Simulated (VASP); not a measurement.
# Ba2SO (alpha-NaFeO2 type (invented)) (R-3m) in VASP: notebook

The runs below take Ba2SO (alpha-NaFeO2 type (invented)) through single point, relaxation of the atoms, with PBE.

Program: VASP 6.6.1. These are calculated values, not measurements. Logs are shortened: lines on timing, memory, paths and dates and some standing lists are left out, and cuts for length are marked.

## (1) The cell of the first run

It takes space group R-3m (No. 166, trigonal). The conventional cell has a = 4.196 Å, b = 4.196 Å, c = 20.859 Å, α = 90.00°, β = 90.00°, γ = 120.00°. Within 3.8 Å of O (site symmetry -3m) lie 6 Ba at 2.86 Å. S (site symmetry -3m) has 6 Ba at 3.12 Å and 6 S at 4.20 Å and 6 O at 4.24 Å within 4.3 Å. Within 3.9 Å of Ba (site symmetry 3m) lie 3 O at 2.86 Å and 3 S at 3.12 Å and 3 Ba at 3.88 Å.

## (2) Single point, PBE (strain hydro of -0.005, then relaxed in part)

INCAR

```
PREC = Accurate ; ENCUT = 520
EDIFF = 1E-6 ; ISMEAR = 0
SIGMA = 0.01 ; LREAL = False
LASPH = True ; NELM = 80
ALGO = Normal ; ISIF = 2
LWAVE = False ; LCHARG = False
GGA = PE ; NBANDS = 24
```

KPOINTS

```
regular mesh
0
Gamma
  6 6 6
```

POSCAR

```
Ba2SO
1.0
    2.0977831986      1.2111555255      6.9530588889
   -2.0977831986      1.2111555255      6.9530588889
    0.0000000000     -2.4223115577      6.9530588006
O S Ba
1 1 2
Direct
    1.0000000000      0.0000000000      0.0000000000
    0.5000000000      0.5000000000      0.5000000000
    0.2606348636      0.2606348636      0.2606348636
    0.7393651364      0.7393651364      0.7393651364
```

Potentials or basis: VASP PAW PBE potentials, release 64 (O, S, Ba_sv).

On the command line:

```sh
$ cat potpaw_PBE.64/O/POTCAR potpaw_PBE.64/S/POTCAR potpaw_PBE.64/Ba_sv/POTCAR > POTCAR
$ mpirun -np 1 vasp_std > vasp.out
```

OUTCAR:

```text
PREC = Accurate
   ENCUT = 520
   EDIFF = 1E-6
   ISMEAR = 0
   LREAL = False
   LASPH = True
   NELM = 80
   ISIF = 2
   GGA = PE

 ion  position               nearest neighbor table
   1  0.000  0.000  0.000-   4 2.86   3 2.86   4 2.86   4 2.86   3 2.86   3 2.86
   2  0.500  0.500  0.500-   3 3.12   4 3.12   3 3.12   3 3.12   4 3.12   4 3.12
   3  0.261  0.261  0.261-   1 2.86   1 2.86   1 2.86   2 3.12   2 3.12   2 3.12   4 3.88   4 3.88
                             4 3.88   4 4.61   4 4.61   4 4.61
   4  0.739  0.739  0.739-   1 2.86   1 2.86   1 2.86   2 3.12   2 3.12   2 3.12   3 3.88   3 3.88
                             3 3.88   3 4.61   3 4.61   3 4.61

  LATTYP: Found a trigonal (rhomboedric) cell.
 ALAT       =     7.3629219721
 COS(alpha) =     0.8376505562

  Lattice vectors:

 A1 = (   2.0977831986,   1.2111555255,   6.9530588889)
 A2 = (  -2.0977831986,   1.2111555255,   6.9530588889)
 A3 = (   0.0000000000,  -2.4223115577,   6.9530588006)

Analysis of symmetry for initial positions (statically):
=====================================================================
 Subroutine PRICEL returns:
 Original cell was already a primitive cell.

 Routine SETGRP: Setting up the symmetry group for a
 trigonal (rhombohedral) supercell.

 Subroutine GETGRP returns: Found 12 space group operations
 (whereof 12 operations were pure point group operations)
 out of a pool of 12 trial point group operations.

The static configuration has the point symmetry D_3d.

Analysis of symmetry for dynamics (positions and initial velocities):
=====================================================================
 Subroutine PRICEL returns:
 Original cell was already a primitive cell.

 Routine SETGRP: Setting up the symmetry group for a
 trigonal (rhombohedral) supercell.

 Subroutine GETGRP returns: Found 12 space group operations
 (whereof 12 operations were pure point group operations)
 out of a pool of 12 trial point group operations.

The dynamic configuration has the point symmetry D_3d.

 Subroutine INISYM returns: Found 12 space group operations
 (whereof 12 operations are pure point group operations),
 and found     1 'primitive' translations

----------------------------------------------------------------------------------------

                                     Primitive cell

  volume of cell :     105.9956

  direct lattice vectors                    reciprocal lattice vectors
     2.097783199  1.211155525  6.953058889     0.238346842  0.137609612  0.047940534
    -2.097783199  1.211155525  6.953058889    -0.238346842  0.137609612  0.047940534
     0.000000000 -2.422311558  6.953058801     0.000000000 -0.275219228  0.047940524

  length of vectors
     7.362921972  7.362921972  7.362921972     0.279363414  0.279363414  0.279363414

  position of ions in fractional coordinates (direct lattice)
     0.000000000  0.000000000  0.000000000
     0.500000000  0.500000000  0.500000000
     0.260634864  0.260634864  0.260634864
     0.739365136  0.739365136  0.739365136

  ion indices of the primitive-cell ions
   primitive index   ion index
                 1           1
                 2           2
                 3           3
                 4           4

----------------------------------------------------------------------------------------

 KPOINTS: regular mesh

Automatic generation of k-mesh.
 Grid dimensions read from file:
 generate k-points for:    6    6    6

 Generating k-lattice:

  Cartesian coordinates                     Fractional coordinates (reciprocal lattice)
     0.039724474  0.022934935  0.007990089     0.166666667  0.000000000  0.000000000
    -0.039724474  0.022934935  0.007990089     0.000000000  0.166666667  0.000000000
     0.000000000 -0.045869871  0.007990087     0.000000000  0.000000000  0.166666667

  Length of vectors
     0.046560569  0.046560569  0.046560569

  Shift w.r.t. Gamma in fractional coordinates (k-lattice)
     0.000000000  0.000000000  0.000000000

 Subroutine IBZKPT returns following result:
 ===========================================

 Found     32 irreducible k-points:

 Following reciprocal coordinates:
            Coordinates               Weight
  0.000000  0.000000  0.000000      1.000000
  0.166667  0.000000  0.000000      6.000000
  0.333333 -0.000000  0.000000      6.000000
  0.500000  0.000000 -0.000000      3.000000
  0.166667  0.166667  0.000000      6.000000
  0.333333  0.166667  0.000000     12.000000
[... 16 lines left out ...]
  0.500000  0.500000  0.166667      6.000000
 -0.333333  0.500000  0.166667     12.000000
 [... further k-points ...]
   k-points           NKPTS =     32   k-points in BZ     NKDIM =     32   number of bands    NBANDS=     24
   number of dos      NEDOS =    301   number of ions     NIONS =      4
   total plane-waves  NPLWV = 175616
   dimension x,y,z NGX =    56 NGY =   56 NGZ =   56
   dimension x,y,z NGXF=   112 NGYF=  112 NGZF=  112
   ions per type =               1   1   2
   NGX,Y,Z   is equivalent  to a cutoff of  12.64, 12.64, 12.64 a.u.
   NGXF,Y,Z  is equivalent  to a cutoff of  25.29, 25.29, 25.29 a.u.
 SYSTEM =  unknown system
   PREC   = accura    normal or accurate (medium, high low for compatibility)
   ISTART =      0    job   : 0-new  1-cont  2-samecut
   ICHARG =      2    charge: 1-file 2-atom 10-const
   ISPIN  =      1    spin polarized calculation?
   LNONCOLLINEAR =      F non collinear calculations
   LSORBIT =      F    spin-orbit coupling
   LASPH  =      T    aspherical Exc in radial PAW
   ENCUT  =  520.0 eV  38.22 Ry    6.18 a.u.  13.69 13.69 13.69*2*pi/ulx,y,z
   NELM   =     80;   NELMIN=  2; NELMDL= -5     # of ELM steps
   EDIFF  = 0.1E-05   stopping-criterion for ELM
   LREAL  =      F    real-space projection
   EDIFFG = 0.1E-04   stopping-criterion for IOM
   NSW    =      0    number of steps for IOM
   IBRION =     -1    ionic relax: 0-MD 1-quasi-New 2-CG
   NFREE  =      0    steps in history (QN), initial steepest desc. (CG)
   ISIF   =      2    stress and relaxation
   ISYM   =      2    0-nonsym 1-usesym 2-fastsym
   POTIM  = 0.5000    time-step for ionic-motion
   TEBEG  =    0.0;   TEEND  =   0.0 temperature during run
   PSTRESS=    0.0 pullay stress
   NELECT =      32.0000    total number of electrons
   NUPDOWN=      -1.0000    fix difference up-down
   EMIN   =  10.00;   EMAX   =-10.00  energy-range for DOS
   EFERMI =   0.00;   METHOD = LEGACY
   ISMEAR =     0;   SIGMA  =   0.01  broadening in eV -4-tet -1-fermi 0-gaus
   EFERMI_NEDOS =   21; number of points for ismear=-14 and -15
   IALGO  =     38    algorithm
   IMIX   =      4    mixing-type and parameters
     AMIX     =   0.40;   BMIX     =  1.00
     AMIX_MAG =   1.60;   BMIX_MAG =  1.00
  volume/ion in A,a.u.               =      26.50       178.82
  Fermi-wavevector in a.u.,A,eV,Ry     =   1.098236  2.075365 16.410283  1.206122
  Thomas-Fermi vector in A             =   2.234610
   LORBIT       =      0    0 simple, 1 ext, 2 COOP (PROOUT), +10 PAW based schemes
   GGA     = PE    functional components
   LHFCALC =     F    Hartree Fock is set to
   AEXX    =    0.0000 exact exchange contribution
   IVDW    =     0    specifies the selected vdW correction
   LEPSILON=     F    determine dielectric tensor
   LRPA    =     F    only Hartree local field effects (RPA)
 non-spin polarized calculation
 Gauss-broadening in eV      SIGMA  =   0.01
  energy-cutoff  :      520.00
  volume of cell :      106.00
 maximum number of plane-waves:      2868
   NGX = 27   NGY = 27   NGZ = 27

 number of electron      31.9999998 magnetization

 Free energy of the ion-electron system (eV)
  ---------------------------------------------------
  ext. energy  EPLUGINS =         0.00000000
  ---------------------------------------------------
  free energy    TOTEN  =       -21.67455503 eV

  energy without entropy =      -21.67455503  energy(sigma->0) =      -21.67455503

 E-fermi :   1.8281     XC(G=0):  -9.1100

 val. band max:        1.7843882272   @ k =   0.0000   0.0000   0.0000
 cond. band min:       3.7595943651   @ k =   0.5000   0.5000   0.0000
 fundamental gap:      1.9752061378
 Fermi energy:         1.8281015822

 k-point     1 :       0.0000    0.0000    0.0000
  band No.  band energies     occupation
      1     -24.3219      2.00000
      2     -24.1736      2.00000
      3     -13.4201      2.00000
      4     -10.3057      2.00000
      5      -9.2529      2.00000
      6      -9.2529      2.00000
[... 16 lines left out ...]
     23       7.3618      0.00000
     24       8.4072      0.00000

 k-point     2 :       0.1667    0.0000    0.0000
  band No.  band energies     occupation
      1     -24.2943      2.00000
      2     -24.1654      2.00000
      3     -13.4337      2.00000
      4     -10.3164      2.00000
      5      -9.4992      2.00000
      6      -9.3137      2.00000
[... 16 lines left out ...]
     23       7.6277      0.00000
     24       8.3073      0.00000

 k-point     3 :       0.3333   -0.0000    0.0000
  band No.  band energies     occupation
      1     -24.2327      2.00000
      2     -24.1545      2.00000
      3     -13.4801      2.00000
      4     -10.2229      2.00000
      5      -9.8646      2.00000
      6      -9.4228      2.00000
[... 16 lines left out ...]
     23       8.4236      0.00000
     24       8.6287      0.00000

 k-point     4 :       0.5000    0.0000   -0.0000
  band No.  band energies     occupation
      1     -24.1915      2.00000
      2     -24.1591      2.00000
      3     -13.5113      2.00000
      4     -10.3071      2.00000
      5      -9.7182      2.00000
      6      -9.5154      2.00000
[... 16 lines left out ...]
     23       9.1438      0.00000
     24       9.7006      0.00000

 k-point     5 :       0.1667    0.1667    0.0000
  band No.  band energies     occupation
      1     -24.2931      2.00000
      2     -24.1666      2.00000
      3     -13.4327      2.00000
      4     -10.3325      2.00000
      5      -9.4414      2.00000
      6      -9.3289      2.00000
[... 16 lines left out ...]
     23       7.9889      0.00000
     24       8.0634      0.00000

 k-point     6 :       0.3333    0.1667    0.0000
  band No.  band energies     occupation
      1     -24.2482      2.00000
      2     -24.1573      2.00000
      3     -13.4650      2.00000
      4     -10.2849      2.00000
      5      -9.7005      2.00000
      6      -9.5164      2.00000
[... 16 lines left out ...]
     23       8.2816      0.00000
     24       8.6034      0.00000
[... 379 lines left out ...]
 k-point    21 :      -0.3333    0.3333    0.1667
  band No.  band energies     occupation
      1     -24.1924      2.00000
      2     -24.1582      2.00000
      3     -13.5079      2.00000
      4     -10.3673      2.00000
      5      -9.7632      2.00000
      6      -9.4879      2.00000
[... 16 lines left out ...]
     23       9.3154      0.00000
     24       9.4675      0.00000

 k-point    22 :      -0.1667    0.3333    0.1667
  band No.  band energies     occupation
      1     -24.1982      2.00000
      2     -24.1523      2.00000
      3     -13.5072      2.00000
      4     -10.1773      2.00000
      5      -9.9602      2.00000
      6      -9.6800      2.00000
[... 16 lines left out ...]
     23       8.7105      0.00000
     24       9.6173      0.00000

 k-point    23 :       0.5000    0.5000    0.1667
  band No.  band energies     occupation
      1     -24.2267      2.00000
      2     -24.1607      2.00000
      3     -13.4840      2.00000
      4     -10.3510      2.00000
      5      -9.6098      2.00000
      6      -9.4723      2.00000
[... 16 lines left out ...]
     23       8.5708      0.00000
     24       9.1889      0.00000

 k-point    24 :      -0.3333    0.5000    0.1667
  band No.  band energies     occupation
      1     -24.1938      2.00000
      2     -24.1568      2.00000
      3     -13.5095      2.00000
      4     -10.3678      2.00000
      5      -9.8397      2.00000
      6      -9.4364      2.00000
[... 16 lines left out ...]
     23       9.1082      0.00000
     24       9.1643      0.00000

 [... further k-points ...]
[... 5 lines left out ...]
  --------------------------------------------------------------------------------------
  -------------------------------------------------------------------------------------
  Total        1.1879731      1.1879731      1.1948820      0.0000000     -0.0000000     -0.0000000
  in kB       17.9568211     17.9568211     18.0612519      0.0000000     -0.0000000     -0.0000000
  external PRESSURE =      17.9916314 kB  Pullay stress =       0.0000000 kB

 VOLUME and BASIS-vectors are now :
 -----------------------------------------------------------------------------
  energy-cutoff  :      520.00
  volume of cell :      106.00
      direct lattice vectors                 reciprocal lattice vectors
     2.097783199  1.211155525  6.953058889     0.238346842  0.137609612  0.047940534
    -2.097783199  1.211155525  6.953058889    -0.238346842  0.137609612  0.047940534
     0.000000000 -2.422311558  6.953058801     0.000000000 -0.275219228  0.047940524

 POSITION                                       TOTAL-FORCE (eV/Angst)
 -----------------------------------------------------------------------------------
      0.00000      0.00000      0.00000        -0.000000     -0.000000      0.000000
      0.00000     -0.00000     10.42959         0.000000     -0.000000      0.000000
      0.00000     -0.00000      5.43663        -0.000000      0.000000     -0.027510
      0.00000     -0.00000     15.42255        -0.000000     -0.000000      0.027510
 -----------------------------------------------------------------------------------
    total drift:                               -0.000000      0.000000     -0.000000

  FREE ENERGIE OF THE ION-ELECTRON SYSTEM (eV)
  ---------------------------------------------------
  free  energy   TOTEN  =       -21.6745550327 eV

  energy  without entropy=      -21.6745550327  energy(sigma->0) =      -21.67455503
```

Wall time 4 min (1 thread of Intel Xeon Platinum 8259CL at 2.50GHz (Skylake/Cascade Lake), shared host); peak memory 0.42 GiB.

Results:

```
Free energy            : -21.6746 eV
Pressure               : 1.8 GPa
Largest force          : 0.028 eV/Å
Band gap on the k mesh : 1.98 eV (least direct gap 2.08 eV)
```

Forces on the atoms (eV/Å):
```
O    0.000  0.000  0.000
S    0.000  0.000  0.000
Ba   0.000  0.000 -0.028
Ba   0.000  0.000  0.028
```

Caveat: the cell differs from its parent crystal (strain hydro of -0.005, then relaxed in part); spin-orbit coupling is left out, which moves the levels of the heavy elements.

(Part 1 of 3 ends here.)
